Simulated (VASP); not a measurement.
# AsP (P6_3mc) in VASP: further runs

The runs below take AsP through single point, relaxation of cell and atoms, with r2SCAN+rVV10.

Everything below comes from runs of VASP 6.6.1. Logs are shortened: lines on timing, memory, paths and dates and some standing lists are left out, and cuts for length are marked.

## Step 1: The cell of the first run

It takes space group P6_3mc (No. 186, hexagonal). The conventional cell has a = 4.395 Å, b = 4.395 Å, c = 5.326 Å, α = 90.00°, β = 90.00°, γ = 120.00°. Within 3.1 Å of As (site symmetry 3m) lie 5 P at 2.33 to 2.99 Å. Within 3.1 Å of P (site symmetry 3m) lie 5 As at 2.33 to 2.99 Å.

## Step 2: Single point, r2SCAN+rVV10

POSCAR reads:

```
AsP
1.0
    4.3953036818      0.0000000000      0.0000000000
   -2.1976518409      3.8064446458      0.0000000000
    0.0000000000      0.0000000000      5.3263977852
As P
2 2
Direct
    0.3333333333      0.6666666667     -0.0302183663
    0.6666666667      0.3333333333      0.4697816337
    0.3333333333      0.6666666667      0.4077183663
    0.6666666667      0.3333333333      0.9077183663
```

INCAR.step1 reads:

```
SYSTEM = AsP
PREC     = Accurate       ! precision mode
ENCUT    = 550            ! plane-wave cutoff, eV
ISMEAR   = -1             ! smearing method
SIGMA    = 0.03           ! smearing width, eV
LREAL    = .False.        ! projectors in reciprocal space
LASPH    = .True.         ! aspherical terms in the spheres
NELM     = 120            ! most SCF steps
NBANDS   = 18             ! bands
GGA      = PE             ! functional
ALGO     = Normal         ! electronic algorithm
EDIFF    = 1E-5           ! SCF threshold, eV
LWAVE    = .True.         ! write WAVECAR
LCHARG   = .False.        ! write CHGCAR
GGA_COMPAT= .False.
```

INCAR.step2 reads:

```
SYSTEM = AsP
PREC     = Accurate       ! precision mode
ENCUT    = 550            ! plane-wave cutoff, eV
EDIFF    = 1E-6           ! SCF threshold, eV
ISMEAR   = -1             ! smearing method
SIGMA    = 0.03           ! smearing width, eV
LREAL    = .False.        ! projectors in reciprocal space
LASPH    = .True.         ! aspherical terms in the spheres
NELM     = 120            ! most SCF steps
ALGO     = Normal         ! electronic algorithm
ISIF     = 2              ! what is computed and relaxed
LWAVE    = .False.        ! write WAVECAR
LCHARG   = .True.         ! write CHGCAR
METAGGA  = R2SCAN         ! meta-GGA
LMIXTAU  = .True.       
LUSE_VDW = .True.       
IVDW_NL  = 2            
BPARAM   = 11.95        
CPARAM   = 0.0093       
LELF     = .True.         ! ELF
LVHAR    = .True.       
NBANDS   = 18             ! bands
ISTART   = 1            
GGA_COMPAT= .False.
```

KPOINTS reads:

```
Automatic mesh
0
Gamma
  6 6 4
  0 0 0
```

Potentials or basis: VASP PAW PBE potentials, release 64 (As, P).

Launch:

```sh
$ cat potpaw_PBE.64/As/POTCAR potpaw_PBE.64/P/POTCAR > POTCAR
$ cp INCAR.step1 INCAR
$ mpirun -np 1 vasp_std > vasp.out
$ cp INCAR.step2 INCAR
$ mpirun -np 1 vasp_std > vasp.out
```

OUTCAR:

```text
SYSTEM = AsP
   PREC = Accurate
   ENCUT = 550
   EDIFF = 1E-6
   ISMEAR = -1
   LREAL = .False.
   LASPH = .True.
   NELM = 120
   ISIF = 2
   METAGGA = R2SCAN
   IVDW_NL = 2
   BPARAM = 11.95
   ISTART = 1

 ion  position               nearest neighbor table
   1  0.333  0.667  0.970-   3 2.33   4 2.56   4 2.56   4 2.56
   2  0.667  0.333  0.470-   4 2.33   3 2.56   3 2.56   3 2.56
   3  0.333  0.667  0.408-   1 2.33   2 2.56   2 2.56   2 2.56
   4  0.667  0.333  0.908-   2 2.33   1 2.56   1 2.56   1 2.56

  LATTYP: Found a hexagonal cell.
 ALAT       =     4.3953036818
 C/A-ratio  =     1.2118384009

  Lattice vectors:

 A1 = (   4.3953036818,   0.0000000000,   0.0000000000)
 A2 = (  -2.1976518409,   3.8064446458,   0.0000000000)
 A3 = (   0.0000000000,   0.0000000000,   5.3263977852)

Analysis of symmetry for initial positions (statically):
=====================================================================
 Subroutine PRICEL returns:
 Original cell was already a primitive cell.

 Routine SETGRP: Setting up the symmetry group for a
 hexagonal supercell.

 Subroutine GETGRP returns: Found 12 space group operations
 (whereof  6 operations were pure point group operations)
 out of a pool of 24 trial point group operations.

The static configuration has the point symmetry C_3v.
 The point group associated with its full space group is C_6v.

Analysis of symmetry for dynamics (positions and initial velocities):
=====================================================================
 Subroutine PRICEL returns:
 Original cell was already a primitive cell.

 Routine SETGRP: Setting up the symmetry group for a
 hexagonal supercell.

 Subroutine GETGRP returns: Found 12 space group operations
 (whereof  6 operations were pure point group operations)
 out of a pool of 24 trial point group operations.

The dynamic configuration has the point symmetry C_3v.
 The point group associated with its full space group is C_6v.

 Subroutine INISYM returns: Found 12 space group operations
 (whereof  6 operations are pure point group operations),
 and found     1 'primitive' translations

----------------------------------------------------------------------------------------

                                     Primitive cell

  volume of cell :      89.1132

  direct lattice vectors                    reciprocal lattice vectors
     4.395303682  0.000000000  0.000000000     0.227515565  0.131356173  0.000000000
    -2.197651841  3.806444646  0.000000000     0.000000000  0.262712345  0.000000000
     0.000000000  0.000000000  5.326397785     0.000000000  0.000000000  0.187744145

  length of vectors
     4.395303682  4.395303682  5.326397785     0.262712345  0.262712345  0.187744145

  position of ions in fractional coordinates (direct lattice)
     0.333333333  0.666666667  0.969781634
     0.666666667  0.333333333  0.469781634
     0.333333333  0.666666667  0.407718366
     0.666666667  0.333333333  0.907718366

  ion indices of the primitive-cell ions
   primitive index   ion index
                 1           1
                 2           2
                 3           3
                 4           4

----------------------------------------------------------------------------------------

 KPOINTS: Automatic mesh

Automatic generation of k-mesh.
 Grid dimensions read from file:
 generate k-points for:    6    6    4

 Generating k-lattice:

  Cartesian coordinates                     Fractional coordinates (reciprocal lattice)
     0.037919261  0.021892695  0.000000000     0.166666667  0.000000000  0.000000000
     0.000000000  0.043785391  0.000000000     0.000000000  0.166666667  0.000000000
     0.000000000  0.000000000  0.046936036     0.000000000  0.000000000  0.250000000

  Length of vectors
     0.043785391  0.043785391  0.046936036

  Shift w.r.t. Gamma in fractional coordinates (k-lattice)
     0.000000000  0.000000000  0.000000000

 Subroutine IBZKPT returns following result:
 ===========================================

 Found     21 irreducible k-points:

 Following reciprocal coordinates:
            Coordinates               Weight
  0.000000  0.000000  0.000000      1.000000
  0.166667 -0.000000  0.000000      6.000000
  0.333333 -0.000000  0.000000      6.000000
  0.500000 -0.000000  0.000000      3.000000
  0.166667  0.166667  0.000000      6.000000
  0.333333  0.166667  0.000000     12.000000
[... 13 lines left out ...]
  0.333333  0.166667  0.500000     12.000000
  0.333333  0.333333  0.500000      2.000000
   k-points           NKPTS =     21   k-points in BZ     NKDIM =     21   number of bands    NBANDS=     18
   number of dos      NEDOS =    301   number of ions     NIONS =      4
   total plane-waves  NPLWV =  54432
   dimension x,y,z NGX =    36 NGY =   36 NGZ =   42
   dimension x,y,z NGXF=    72 NGYF=   72 NGZF=   84
   ions per type =               2   2
   NGX,Y,Z   is equivalent  to a cutoff of  13.62, 13.62, 13.11 a.u.
   NGXF,Y,Z  is equivalent  to a cutoff of  27.23, 27.23, 26.22 a.u.
 SYSTEM =  AsP
   PREC   = accura    normal or accurate (medium, high low for compatibility)
   ISTART =      1    job   : 0-new  1-cont  2-samecut
   ICHARG =      0    charge: 1-file 2-atom 10-const
   ISPIN  =      1    spin polarized calculation?
   LNONCOLLINEAR =      F non collinear calculations
   LSORBIT =      F    spin-orbit coupling
   LASPH  =      T    aspherical Exc in radial PAW
   ENCUT  =  550.0 eV  40.42 Ry    6.36 a.u.   8.40  8.40 10.19*2*pi/ulx,y,z
   NELM   =    120;   NELMIN=  2; NELMDL=  0     # of ELM steps
   EDIFF  = 0.1E-05   stopping-criterion for ELM
   LREAL  =      F    real-space projection
   EDIFFG = 0.1E-04   stopping-criterion for IOM
   NSW    =      0    number of steps for IOM
   IBRION =     -1    ionic relax: 0-MD 1-quasi-New 2-CG
   NFREE  =      0    steps in history (QN), initial steepest desc. (CG)
   ISIF   =      2    stress and relaxation
   ISYM   =      2    0-nonsym 1-usesym 2-fastsym
   POTIM  = 0.5000    time-step for ionic-motion
   TEBEG  =    0.0;   TEEND  =   0.0 temperature during run
   PSTRESS=    0.0 pullay stress
   NELECT =      20.0000    total number of electrons
   NUPDOWN=      -1.0000    fix difference up-down
   EMIN   =  10.00;   EMAX   =-10.00  energy-range for DOS
   EFERMI =   0.00;   METHOD = LEGACY
   ISMEAR =    -1;   SIGMA  =   0.03  broadening in eV -4-tet -1-fermi 0-gaus
   EFERMI_NEDOS =   21; number of points for ismear=-14 and -15
   IALGO  =     38    algorithm
   IMIX   =      4    mixing-type and parameters
     AMIX     =   0.40;   BMIX     =  1.00
     AMIX_MAG =   1.60;   BMIX_MAG =  1.00
  volume/ion in A,a.u.               =      22.28       150.34
  Fermi-wavevector in a.u.,A,eV,Ry     =   0.994880  1.880051 13.466867  0.989787
  Thomas-Fermi vector in A             =   2.126862
   LORBIT       =      0    0 simple, 1 ext, 2 COOP (PROOUT), +10 PAW based schemes
   METAGGA = R2SCAN    functional components
   LHFCALC =     F    Hartree Fock is set to
   AEXX    =    0.0000 exact exchange contribution
   IVDW_NL    =     2    kernel type
   BPARAM     =11.9500
   IVDW    =     0    specifies the selected vdW correction
   LEPSILON=     F    determine dielectric tensor
   LRPA    =     F    only Hartree local field effects (RPA)
 non-spin polarized calculation
  energy-cutoff  :      550.00
  volume of cell :       89.11
 maximum number of plane-waves:      2642
 NGX is ok and might be reduce to    36
   NGX = 17   NGY = 17   NGZ = 21

 number of electron      19.9999998 magnetization

 Free energy of the ion-electron system (eV)
  ---------------------------------------------------
  ext. energy  EPLUGINS =         0.00000000
  ---------------------------------------------------
  free energy    TOTEN  =       -45.61771822 eV

  energy without entropy =      -45.61237505  energy(sigma->0) =      -45.61504663

 E-fermi :   5.0333     XC(G=0):  -9.9037

 val. band max:        4.9251558344   @ k =   0.3333   0.3333   0.2500
 cond. band min:       5.0586579646   @ k =   0.1667  -0.0000   0.0000
 fundamental gap:      0.1335021302
 Fermi energy:         5.0332964136

 k-point     1 :       0.0000    0.0000    0.0000
  band No.  band energies     occupation
      1     -10.6505      2.00000
      2      -6.9208      2.00000
      3      -5.3224      2.00000
      4      -0.9994      2.00000
      5      -0.0978      2.00000
      6      -0.0978      2.00000
[... 10 lines left out ...]
     17      10.4015      0.00000
     18      10.4015      0.00000

 k-point     2 :       0.1667   -0.0000    0.0000
  band No.  band energies     occupation
      1     -10.4349      2.00000
      2      -6.7305      2.00000
      3      -5.7527      2.00000
      4      -1.6553      2.00000
      5      -0.8846      2.00000
      6      -0.3930      2.00000
[... 10 lines left out ...]
     17      10.0863      0.00000
     18      11.4025      0.00000

 k-point     3 :       0.3333   -0.0000    0.0000
  band No.  band energies     occupation
      1      -9.8384      2.00000
      2      -7.0428      2.00000
      3      -5.9236      2.00000
      4      -2.6787      2.00000
      5      -1.7004      2.00000
      6      -0.8486      2.00000
[... 10 lines left out ...]
     17      10.4064      0.00000
     18      12.3914      0.00000

 k-point     4 :       0.5000   -0.0000    0.0000
  band No.  band energies     occupation
      1      -9.2983      2.00000
      2      -7.7925      2.00000
      3      -5.3730      2.00000
      4      -3.6796      2.00000
      5      -1.4534      2.00000
      6      -1.0355      2.00000
[... 312 lines left out ...]
      4      -4.7220      2.00000
      5       0.0740      2.00000
      6       0.0740      2.00000
[... 10 lines left out ...]
     17      12.6589      0.00000
     18      12.6589      0.00000

 k-point    20 :       0.3333    0.1667    0.5000
  band No.  band energies     occupation
      1      -8.3140      2.00000
      2      -8.3140      2.00000
      3      -5.7931      2.00000
      4      -5.7931      2.00000
      5      -0.4415      2.00000
      6      -0.4415      2.00000
[... 10 lines left out ...]
     17      11.2703      0.00000
     18      11.2703      0.00000

 k-point    21 :       0.3333    0.3333    0.5000
  band No.  band energies     occupation
      1      -8.0304      2.00000
      2      -8.0304      2.00000
      3      -6.1893      2.00000
      4      -6.1893      2.00000
      5      -0.8464      2.00000
      6      -0.8464      2.00000
[... 10 lines left out ...]
     17      10.5675      0.00000
     18      10.5675      0.00000

------------------------ aborting loop because EDIFF is reached ----------------------------------------

  FORCE on cell =-STRESS in cart. coord.  units (eV):
  Direction    XX          YY          ZZ          XY          YZ          ZX
  --------------------------------------------------------------------------------------
  -------------------------------------------------------------------------------------
  Total        0.0409522      0.0409522      0.0320246     -0.0000000     -0.0000000      0.0000000
  in kB        0.7362846      0.7362846      0.5757747     -0.0000000     -0.0000000      0.0000000
  external PRESSURE =       0.6827813 kB  Pullay stress =       0.0000000 kB

 VOLUME and BASIS-vectors are now :
 -----------------------------------------------------------------------------
  energy-cutoff  :      550.00
  volume of cell :       89.11
      direct lattice vectors                 reciprocal lattice vectors
     4.395303682  0.000000000  0.000000000     0.227515565  0.131356173  0.000000000
    -2.197651841  3.806444646  0.000000000     0.000000000  0.262712345  0.000000000
     0.000000000  0.000000000  5.326397785     0.000000000  0.000000000  0.187744145

 POSITION                                       TOTAL-FORCE (eV/Angst)
 -----------------------------------------------------------------------------------
     -0.00000      2.53763      5.16544         0.000000      0.000000      0.003316
      2.19765      1.26881      2.50224        -0.000000     -0.000000      0.003316
     -0.00000      2.53763      2.17167         0.000000      0.000000     -0.003316
      2.19765      1.26881      4.83487        -0.000000      0.000000     -0.003316
 -----------------------------------------------------------------------------------
    total drift:                               -0.000000     -0.000000      0.000145

  FREE ENERGIE OF THE ION-ELECTRON SYSTEM (eV)
  ---------------------------------------------------
  free  energy   TOTEN  =       -45.6177182161 eV

  energy  without entropy=      -45.6123750533  energy(sigma->0) =      -45.61504663
```

Run time: 1.8 min. Hardware: 1 thread of Intel Xeon Platinum 8481C at 2.70GHz (Sapphire Rapids), shared host; peak memory 0.44 GiB.

Results:

| Property | Result |
| --- | --- |
| Free energy | -45.6177 eV |
| Pressure | 0.1 GPa |
| Largest force | 0.003 eV/Å |
| Band gap on the k mesh | zero (band 10 reaches 5.56 eV, above the bottom of band 11 at 4.37 eV) |

Forces on the atoms (eV/Å):
```
As   0.000  0.000  0.003
As   0.000  0.000  0.003
P    0.000  0.000 -0.003
P    0.000  0.000 -0.003
```

Caveat: the PAW data sets were made with another functional, which shifts forces and pressure a little.

## Step 3: Relaxation of cell and atoms, r2SCAN+rVV10

This run uses another cell than the first one, of 21.69 Å³/atom, 0.973 times its volume.

POSCAR reads:

```
AsP
1.0
    4.3637834045      0.0000000000      0.0000000000
   -2.1818917022      3.7791472849      0.0000000000
    0.0000000000      0.0000000000      5.2603050286
As P
2 2
Direct
    0.3333333333      0.6666666667     -0.0362655928
    0.6666666667      0.3333333333      0.4637344072
    0.3333333333      0.6666666667      0.4137655928
    0.6666666667      0.3333333333      0.9137655928
```

INCAR.step1 reads:

```
PREC = Accurate
ENCUT = 550
ISMEAR = -1
SIGMA = 0.03
LREAL = False
LASPH = True
NELM = 120
GGA = PE
ALGO = Normal
EDIFF = 1E-5
LWAVE = True
LCHARG = False
GGA_COMPAT = False
IBRION = 2
ISIF = 3
EDIFFG = -0.005
NELMIN = 4
NSW = 100
```

INCAR.step2 reads:

```
PREC = Accurate
ENCUT = 550
EDIFF = 1E-7
ISMEAR = -1
SIGMA = 0.03
LREAL = False
LASPH = True
NELM = 120
ALGO = Normal
ISIF = 3
LWAVE = False
LCHARG = False
METAGGA = R2SCAN
LMIXTAU = True
LUSE_VDW = True
IVDW_NL = 2
BPARAM = 11.95
CPARAM = 0.0093
IBRION = 2
NSW = 100
EDIFFG = -0.01
ISTART = 1
GGA_COMPAT = False
NELMIN = 4
```

KPOINTS reads:

```
Automatic mesh
0
Gamma
  6 6 4
```

Potentials or basis: VASP PAW PBE potentials, release 64 (As, P).

Launch:

```sh
$ cat potpaw_PBE.64/As/POTCAR potpaw_PBE.64/P/POTCAR > POTCAR
$ cp INCAR.step1 INCAR
$ mpirun -np 1 vasp_std > vasp.out
$ cp INCAR.step2 INCAR
$ mpirun -np 1 vasp_std > vasp.out
```

Run time: 10 min. Hardware: 1 thread of Intel Xeon Platinum 8481C at 2.70GHz (Sapphire Rapids), shared host; peak memory 0.44 GiB.

It converged, with:

```
Free energy                            : -45.6174 eV
Relaxed volume                         : 22.32 Å³/atom
Relaxed cell                           : a = 4.398 Å, b = 4.398 Å, c = 5.330 Å, α = 90.00°, β = 90.00°, γ = 120.00°
Space group after relaxing (to 0.05 Å) : P6_3mc (No. 186)
Energy gained by relaxing              : 4.2 meV/atom
Ionic steps                            : 6
Pressure after relaxing                : 0.0 GPa
Band gap on the k mesh                 : zero (band 10 reaches 5.54 eV, above the bottom of band 11 at 4.35 eV)
```

Step by step:
```csv
step,energy change (eV),largest force (eV/Å),pressure (GPa),volume (Å³)
1,0.0000,0.1731,0.60,86.75
2,-0.0076,0.1356,0.20,87.77
3,-0.0094,0.1007,-0.11,88.54
4,-0.0142,0.0656,-0.18,89.02
5,-0.0164,0.0181,-0.24,89.64
6,-0.0167,0.0009,0.00,89.27
```

Final structure:
```
As P
1.0
     4.39775    0.00000    0.00000
    -2.19887    3.80856    0.00000
     0.00000    0.00000    5.32977
As P
2 2
Cartesian
  0.0000 2.5390 5.1697
  2.1989 1.2695 2.5048
  0.0000 2.5390 2.1721
  2.1989 1.2695 4.8370
```

Levels at points of the mesh, in eV from the Fermi level:
```tsv
k point	band 8	band 9	band 10	band 11	band 12	band 13
(0.00, 0.00, 0.00)	-3.00	-2.42	-2.42	-0.66	-0.66	2.59
(0.50, 0.00, 0.00)	-3.27	-3.26	-0.23	2.02	2.10	4.62
(0.00, 0.00, 0.50)	-4.09	-2.49	-2.49	0.69	0.69	0.69
(0.50, 0.00, 0.50)	-3.27	-1.50	-1.50	1.11	1.11	3.68
```

Caveat: the PAW data sets were made with another functional, which shifts forces and pressure a little.
